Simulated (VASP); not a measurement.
Given:

```
CELL_PARAMETERS angstrom
      4.56501     0.00000     0.00000
      0.00000     6.45590     0.00000
      0.00000     0.00000    33.41475
ATOMIC_POSITIONS crystal
  Ba 0.00000 0.00000 0.26452
  Ba 0.50000 0.50000 0.32596
  Ba 0.00000 0.00000 0.39819
  Ba 0.50000 0.50000 0.46507
  Ba 0.00000 0.00000 0.53493
  Ba 0.50000 0.50000 0.60181
  Ba 0.00000 0.00000 0.67404
  Ba 0.50000 0.50000 0.73548
  S  0.50000 0.00000 0.32576
  S  0.00000 0.50000 0.26379
  S  0.50000 0.00000 0.46466
  S  0.00000 0.50000 0.39846
  S  0.50000 0.00000 0.60154
  S  0.00000 0.50000 0.53534
  S  0.50000 0.00000 0.73621
  S  0.00000 0.50000 0.67424
```

Level of theory: PBE GGA, VASP's PBE PAW potentials (set 64) (plane waves; VASP). Run with PREC = Normal, 400 eV cut-off, 5×3×1 Γ-centred mesh, Gaussian smearing of 0.050 eV, potentials Ba_sv S.

Problem. What does the run give for the energy per atom (σ→0)?

Solution. 
```json
{
  "energy per atom (σ→0)": "-4.945 eV/atom"
}
```

The cell is a thin slab with vacuum, built from BaS (rock salt): (110) face.
